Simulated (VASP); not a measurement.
# KTeO3 (Pm-3m) in VASP: further runs, part 2 of 2

VASP 6.6.1. Earlier steps stand in the parts before.

## 3. Single point, r2SCAN

This run uses another cell than the first one, of 13.55 Å³/atom, 1.015 times its volume.

The input, POSCAR:

```
KTeO3
1.0
    4.0769699429      0.0000000000      0.0000000000
    0.0000000000      4.0769699429      0.0000000000
    0.0000000000      0.0000000000      4.0769699429
K Te O
1 1 3
Direct
    0.0000000000      0.0000000000      0.0000000000
    0.5000000000      0.5000000000      0.5000000000
    0.5000000000      0.5000000000      0.0000000000
    0.0000000000      0.5000000000      0.5000000000
    0.5000000000      0.0000000000      0.5000000000
```

The input, INCAR.step1:

```
SYSTEM = KTeO3
PREC = Accurate ; ENCUT = 520
ISMEAR = -1 ; SIGMA = 0.1
LREAL = .FALSE. ; LASPH = .TRUE.
NELM = 100 ; NBANDS = 24
GGA = PE ; ALGO = Normal
EDIFF = 1E-4 ; LWAVE = .TRUE.
LCHARG = .FALSE.
```

The input, INCAR.step2:

```
SYSTEM = KTeO3
PREC = Accurate ; ENCUT = 520
EDIFF = 1E-6 ; ISMEAR = -1
SIGMA = 0.1 ; LREAL = .FALSE.
LASPH = .TRUE. ; NELM = 100
ALGO = Normal ; ISIF = 2
LWAVE = .FALSE. ; LCHARG = .FALSE.
METAGGA = R2SCAN ; LMIXTAU = .TRUE.
NBANDS = 24 ; ISTART = 1
```

The input, KPOINTS:

```
Automatic mesh
0
G
  11 11 11
  0 0 0
```

Potentials or basis: VASP PAW PBE potentials, release 64 (K_sv, Te, O).

On the command line:

```bash
$ cat potpaw_PBE.64/K_sv/POTCAR potpaw_PBE.64/Te/POTCAR potpaw_PBE.64/O/POTCAR > POTCAR
$ cp INCAR.step1 INCAR
$ mpirun -np 1 vasp_std > vasp.out
$ cp INCAR.step2 INCAR
$ mpirun -np 1 vasp_std > vasp.out
```

OUTCAR:

```text
SYSTEM = KTeO3
   PREC = Accurate
   ENCUT = 520
   EDIFF = 1E-6
   ISMEAR = -1
   LREAL = .FALSE.
   LASPH = .TRUE.
   NELM = 100
   ISIF = 2
   METAGGA = R2SCAN
   ISTART = 1

 ion  position               nearest neighbor table
   1  0.000  0.000  0.000-   3 2.88   4 2.88   5 2.88   4 2.88   5 2.88   3 2.88   4 2.88   4 2.88
                             3 2.88   5 2.88   5 2.88   3 2.88   2 3.53   2 3.53   2 3.53   2 3.53
   2  0.500  0.500  0.500-   3 2.04   4 2.04   5 2.04   3 2.04   5 2.04   4 2.04   1 3.53   1 3.53
                             1 3.53   1 3.53   1 3.53   1 3.53   1 3.53   1 3.53
   3  0.500  0.500  0.000-   2 2.04   2 2.04   1 2.88   1 2.88   1 2.88   1 2.88
   4  0.000  0.500  0.500-   2 2.04   2 2.04   1 2.88   1 2.88   1 2.88   1 2.88
   5  0.500  0.000  0.500-   2 2.04   2 2.04   1 2.88   1 2.88   1 2.88   1 2.88

  LATTYP: Found a simple cubic cell.
 ALAT       =     4.0769699429

  Lattice vectors:

 A1 = (   4.0769699429,   0.0000000000,   0.0000000000)
 A2 = (   0.0000000000,   4.0769699429,   0.0000000000)
 A3 = (   0.0000000000,   0.0000000000,   4.0769699429)

Analysis of symmetry for initial positions (statically):
=====================================================================
 Subroutine PRICEL returns:
 Original cell was already a primitive cell.

 Routine SETGRP: Setting up the symmetry group for a
 simple cubic supercell.

 Subroutine GETGRP returns: Found 48 space group operations
 (whereof 48 operations were pure point group operations)
 out of a pool of 48 trial point group operations.

The static configuration has the point symmetry O_h .

Analysis of symmetry for dynamics (positions and initial velocities):
=====================================================================
 Subroutine PRICEL returns:
 Original cell was already a primitive cell.

 Routine SETGRP: Setting up the symmetry group for a
 simple cubic supercell.

 Subroutine GETGRP returns: Found 48 space group operations
 (whereof 48 operations were pure point group operations)
[... 122 lines left out ...]
   EFERMI =   0.00;   METHOD = LEGACY
   ISMEAR =    -1;   SIGMA  =   0.10  broadening in eV -4-tet -1-fermi 0-gaus
   EFERMI_NEDOS =   21; number of points for ismear=-14 and -15
   IALGO  =     38    algorithm
   IMIX   =      4    mixing-type and parameters
     AMIX     =   0.40;   BMIX     =  1.00
     AMIX_MAG =   1.60;   BMIX_MAG =  1.00
  volume/ion in A,a.u.               =      13.55        91.46
  Fermi-wavevector in a.u.,A,eV,Ry     =   1.287979  2.433927 22.570552  1.658889
  Thomas-Fermi vector in A             =   2.419960
   LORBIT       =      0    0 simple, 1 ext, 2 COOP (PROOUT), +10 PAW based schemes
   METAGGA = R2SCAN    functional components
   LHFCALC =     F    Hartree Fock is set to
   AEXX    =    0.0000 exact exchange contribution
   IVDW    =     0    specifies the selected vdW correction
   LEPSILON=     F    determine dielectric tensor
   LRPA    =     F    only Hartree local field effects (RPA)
 non-spin polarized calculation
  energy-cutoff  :      520.00
  volume of cell :       67.77
 maximum number of plane-waves:      1841
   NGX = 15   NGY = 15   NGZ = 15

 number of electron      32.9999983 magnetization

 Free energy of the ion-electron system (eV)
  ---------------------------------------------------
  ext. energy  EPLUGINS =         0.00000000
  ---------------------------------------------------
  free energy    TOTEN  =       -56.20106608 eV

  energy without entropy =      -56.18070741  energy(sigma->0) =      -56.19088674

 E-fermi :   4.8727     XC(G=0): -11.0119

 val. band max:        4.8082060832   @ k =   0.4545   0.0909   0.0909
 cond. band min:       4.9348053563   @ k =   0.3636   0.2727   0.2727
 fundamental gap:      0.1265992731
 Fermi energy:         4.8727221953

 k-point     1 :       0.0000    0.0000    0.0000
  band No.  band energies     occupation
      1     -25.2120      2.00000
      2     -16.9976      2.00000
      3     -14.0637      2.00000
      4     -14.0637      2.00000
      5      -8.0204      2.00000
      6      -8.0204      2.00000
[... 637 lines left out ...]
     23      13.0935      0.00000
     24      13.7950      0.00000

 [... further k-points ...]
[... 5 lines left out ...]
  --------------------------------------------------------------------------------------
  -------------------------------------------------------------------------------------
  Total       -0.2379009     -0.2379009     -0.2379009     -0.0000000     -0.0000000      0.0000000
  in kB       -5.6246333     -5.6246333     -5.6246333     -0.0000000     -0.0000000      0.0000000
  external PRESSURE =      -5.6246333 kB  Pullay stress =       0.0000000 kB

 VOLUME and BASIS-vectors are now :
 -----------------------------------------------------------------------------
  energy-cutoff  :      520.00
  volume of cell :       67.77
      direct lattice vectors                 reciprocal lattice vectors
     4.076969943  0.000000000  0.000000000     0.245280199  0.000000000  0.000000000
     0.000000000  4.076969943  0.000000000     0.000000000  0.245280199  0.000000000
     0.000000000  0.000000000  4.076969943     0.000000000  0.000000000  0.245280199

 POSITION                                       TOTAL-FORCE (eV/Angst)
 -----------------------------------------------------------------------------------
      0.00000      0.00000      0.00000         0.000000      0.000000      0.000000
      2.03848      2.03848      2.03848         0.000000      0.000000      0.000000
      2.03848      2.03848      0.00000         0.000000      0.000000      0.000000
      0.00000      2.03848      2.03848         0.000000      0.000000      0.000000
      2.03848      0.00000      2.03848         0.000000      0.000000      0.000000
 -----------------------------------------------------------------------------------
    total drift:                                0.000000      0.000000     -0.000000

  FREE ENERGIE OF THE ION-ELECTRON SYSTEM (eV)
  ---------------------------------------------------
  free  energy   TOTEN  =       -56.2010660790 eV

  energy  without entropy=      -56.1807074067  energy(sigma->0) =      -56.19088674
```

OSZICAR.step1:

```text
N       E                     dE             d eps       ncg     rms          rms(c)
DAV:   1     0.222542431952E+03    0.22254E+03   -0.16698E+04  2688   0.131E+03
DAV:   2    -0.173346595482E+02   -0.23988E+03   -0.22990E+03  3600   0.323E+02
DAV:   3    -0.300437424576E+02   -0.12709E+02   -0.12568E+02  3592   0.697E+01
DAV:   4    -0.303828774710E+02   -0.33914E+00   -0.33877E+00  3968   0.102E+01
DAV:   5    -0.303864707244E+02   -0.35933E-02   -0.35929E-02  3496   0.972E-01    0.269E+01
DAV:   6    -0.252765317116E+02    0.51099E+01   -0.17132E+01  3136   0.256E+01    0.144E+01
DAV:   7    -0.252132510228E+02    0.63281E-01   -0.10925E+00  3176   0.605E+00    0.162E+01
DAV:   8    -0.251976363782E+02    0.15615E-01   -0.25308E-02  3608   0.990E-01    0.141E+01
DAV:   9    -0.251767242440E+02    0.20912E-01   -0.74394E-02  3424   0.199E+00    0.143E+00
DAV:  10    -0.251751834546E+02    0.15408E-02   -0.82712E-03  3280   0.557E-01    0.136E+00
DAV:  11    -0.251752664428E+02   -0.82988E-04   -0.11395E-03  3376   0.216E-01    0.398E-01
DAV:  12    -0.251752399145E+02    0.26528E-04   -0.15482E-04  2400   0.907E-02
   1 F= -.25175240E+02 E0= -.25164267E+02  d E =-.219450E-01
```

Wall time 2.5 min (1 thread of Intel Xeon 6975P-C (Granite Rapids), shared host); peak memory 0.23 GiB.

What came out:

```
Free energy : -56.2011 eV
Pressure    : -0.6 GPa
```

Caveat: the PAW data sets were made with another functional, which shifts forces and pressure a little; spin-orbit coupling is left out, which moves the levels of the heavy elements; an odd number of electrons without spin polarisation forces a metal; a magnetic or distorted state may lie lower.

## 4. Single point, r2SCAN

This run uses another cell than the first one, of 13.55 Å³/atom, 1.015 times its volume.

POSCAR is that of step 3.

The input, INCAR.step1:

```
  PREC = Accurate
  ENCUT = 520
  ISMEAR = -1
  SIGMA = 0.1
  LREAL = False
  LASPH = True
  NELM = 80
  NBANDS = 24
  GGA = PE
  ALGO = Normal
  EDIFF = 1E-4
  LWAVE = True
  LCHARG = False
```

The input, INCAR.step2:

```
  PREC = Accurate
  ENCUT = 520
  EDIFF = 1E-6
  ISMEAR = -1
  SIGMA = 0.1
  LREAL = False
  LASPH = True
  NELM = 80
  ALGO = Normal
  ISIF = 2
  LWAVE = False
  LCHARG = False
  METAGGA = R2SCAN
  LMIXTAU = True
  NBANDS = 24
  ISTART = 1
```

The input, KPOINTS:

```
Automatic mesh
0
Gamma
  11 11 11
```

On the command line:

```bash
$ cat potpaw_PBE.64/K_sv/POTCAR potpaw_PBE.64/Te/POTCAR potpaw_PBE.64/O/POTCAR > POTCAR
$ cp INCAR.step1 INCAR
$ mpirun -np 1 vasp_std > vasp.out
$ cp INCAR.step2 INCAR
$ mpirun -np 1 vasp_std > vasp.out
```

Wall time 2.3 min (1 thread of Intel Xeon 6975P-C (Granite Rapids), shared host); peak memory 0.23 GiB.

Results (log left out):

| Quantity | Value |
| --- | --- |
| Free energy | -56.2011 eV |
| Pressure | -0.6 GPa |

Levels at points of the mesh, in eV from the Fermi level:
| k point | band 13 | band 14 | band 15 | band 16 | band 17 | band 18 | band 19 | band 20 | band 21 | band 22 |
| --- | --- | --- | --- | --- | --- | --- | --- | --- | --- | --- |
| (0.00, 0.00, 0.00) | -2.80 | -2.80 | -2.75 | -2.75 | -2.75 | 6.19 | 7.00 | 7.00 | 8.21 | 8.21 |

Caveat: the PAW data sets were made with another functional, which shifts forces and pressure a little; spin-orbit coupling is left out, which moves the levels of the heavy elements; an odd number of electrons without spin polarisation forces a metal; a magnetic or distorted state may lie lower.

## 5. Single point, r2SCAN

This run uses another cell than the first one, of 13.76 Å³/atom, 1.030 times its volume.

Edit POSCAR of step 4 so:

```diff
@@ -2,5 +2,5 @@
 1.0
-    4.0769699429      0.0000000000      0.0000000000
-    0.0000000000      4.0769699429      0.0000000000
-    0.0000000000      0.0000000000      4.0769699429
+    4.0972537094      0.0000000000      0.0000000000
+    0.0000000000      4.0972537094      0.0000000000
+    0.0000000000      0.0000000000      4.0972537094
 K Te O
```

The input, INCAR.step1:

```
SYSTEM = KTeO3
ALGO = Normal ; EDIFF = 1E-4
ENCUT = 520 ; GGA = PE
ISMEAR = -1 ; LASPH = .True.
LCHARG = .False. ; LREAL = .False.
LWAVE = .True. ; NBANDS = 24
NELM = 100 ; PREC = Accurate
SIGMA = 0.1
```

The input, INCAR.step2:

```
SYSTEM = KTeO3
ALGO = Normal ; EDIFF = 1E-6
ENCUT = 520 ; ISIF = 2
ISMEAR = -1 ; ISTART = 1
LASPH = .True. ; LCHARG = .False.
LMIXTAU = .True. ; LREAL = .False.
LWAVE = .False. ; METAGGA = R2SCAN
NBANDS = 24 ; NELM = 100
PREC = Accurate ; SIGMA = 0.1
```

The input, KPOINTS:

```
k-points
0
Gamma
  11 11 11
  0 0 0
```

On the command line:

```bash
$ cat potpaw_PBE.64/K_sv/POTCAR potpaw_PBE.64/Te/POTCAR potpaw_PBE.64/O/POTCAR > POTCAR
$ cp INCAR.step1 INCAR
$ mpirun -np 1 vasp_std > vasp.out
$ cp INCAR.step2 INCAR
$ mpirun -np 1 vasp_std > vasp.out
```

Wall time 6.5 min (1 thread of Oxide Virtual Turin-like, shared host); peak memory 0.2 GiB.

It converged, with:

| Item | Value |
| --- | --- |
| Free energy | -56.1921 eV |
| Pressure | -2.7 GPa |

Levels at points of the mesh, in eV from the Fermi level:
```
           k point  band 14  band 15  band 16  band 17  band 18  band 19  band 20  band 21
(0.00, 0.00, 0.00)    -2.64    -2.60    -2.60    -2.60     6.25     7.13     7.13     8.33
```

Caveat: the PAW data sets were made with another functional, which shifts forces and pressure a little; spin-orbit coupling is left out, which moves the levels of the heavy elements; an odd number of electrons without spin polarisation forces a metal; a magnetic or distorted state may lie lower.

## 6. Summary

```csv
cell,gap on the mesh (eV),pressure (GPa)
"a = 4.056 Å, 5 atoms",none,1.7
"a = 4.077 Å, 5 atoms",none,-0.6
"a = 4.097 Å, 5 atoms",none,-2.7
```

Alike in all rows: task single point; level r2SCAN; potentials or basis VASP PAW PBE potentials, release 64 (K_sv, Te, O); no spin polarisation; k mesh 11 × 11 × 11; cutoff (eV) 520; smearing fermi-dirac 0.1 eV.

Caveats: the PAW data sets were made with another functional, which shifts forces and pressure a little; spin-orbit coupling is left out, which moves the levels of the heavy elements; an odd number of electrons without spin polarisation forces a metal; a magnetic or distorted state may lie lower.

Absolute energies hang on the potentials; compare differences alone.
